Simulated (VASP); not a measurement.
These are PBEsol GGA, VASP's PBE PAW potentials (set 64) (plane waves; VASP 6.6.1) values and carry that method's errors.

VASP input:

File POSCAR:
```
Fe3PdN
3.7732250
  1.0000000000   0.0000000000   0.0000000000
  0.0000000000   1.0000000000   0.0000000000
  0.0000000000   0.0000000000   1.0000000000
Fe Pd N
3 1 1
Cart
  0.5000000000   0.0000000000   0.5000000000
  0.0000000000   0.5000000000   0.5000000000
  0.5000000000   0.5000000000   0.0000000000
  0.0000000000   0.0000000000   0.0000000000
  0.5000000000   0.5000000000   0.5000000000
```

**INCAR**
```
! general
SYSTEM   =  Fe3PdN
PREC     =  Accurate
ENCUT    =  400
LREAL    =  .FALSE.
LASPH    =  .TRUE.

! electronic loop
EDIFF    =  1E-6
NELM     =  100
ALGO     =  Normal
LMAXMIX  =  4

! smearing
ISMEAR   =  -1
SIGMA    =  0.05

! functional
GGA      =  PS

! spin
ISPIN    =  2

! ions
ISIF     =  2

! output
LWAVE    =  .FALSE.
LCHARG   =  .FALSE.
LORBIT   =  11
```

File KPOINTS:
```
Automatic mesh
0
Gamma
6 6 6
0 0 0
```

POTCAR, in this order: Fe Pd N (PBE.64 set). Program: vasp_std. The INCAR's line for the spin-polarised start is left out here.

At this cut-off the stress carries a Pulay error, which pulls relaxed volumes low. The run has a spin-polarised start. Other spin orders were not tried in this run.

Problem. Predict the energy per atom (σ→0), cell moment, pressure, band gap (on the k-mesh).

Solution. 
- energy per atom (σ→0) = -8.434 eV/atom
- cell moment = 7.78 μB
- band gap (on the k-mesh) = none (metal, semimetal or under 0.01 eV)
- pressure = 2.74 GPa

OSZICAR:
```
...
DAV:  11    -0.421881434110E+02    0.55886E-02   -0.17374E-02  3322   0.177E+00    0.541E-01
DAV:  12    -0.421887887229E+02   -0.64531E-03   -0.42665E-03  3401   0.879E-01    0.341E-01
DAV:  13    -0.421885794566E+02    0.20927E-03   -0.96254E-04  3388   0.449E-01    0.115E-01
DAV:  14    -0.421885520778E+02    0.27379E-04   -0.22075E-04  3549   0.194E-01    0.408E-02
DAV:  15    -0.421885480588E+02    0.40190E-05   -0.25968E-05  2471   0.476E-02    0.236E-02
DAV:  16    -0.421885440771E+02    0.39817E-05   -0.80355E-06  3023   0.432E-02    0.708E-03
DAV:  17    -0.421885441526E+02   -0.75482E-07   -0.12513E-06  1343   0.101E-02
   1 F= -.42188544E+02 E0= -.42168693E+02  d E =-.397015E-01  mag=     7.7757
```

The structure comes from a computed database's Fe3PdN entry (Pm-3m); how it stands against other phases isn't given here. The cell was not relaxed at this level, and its volume differs by -5.9 % from the start's.
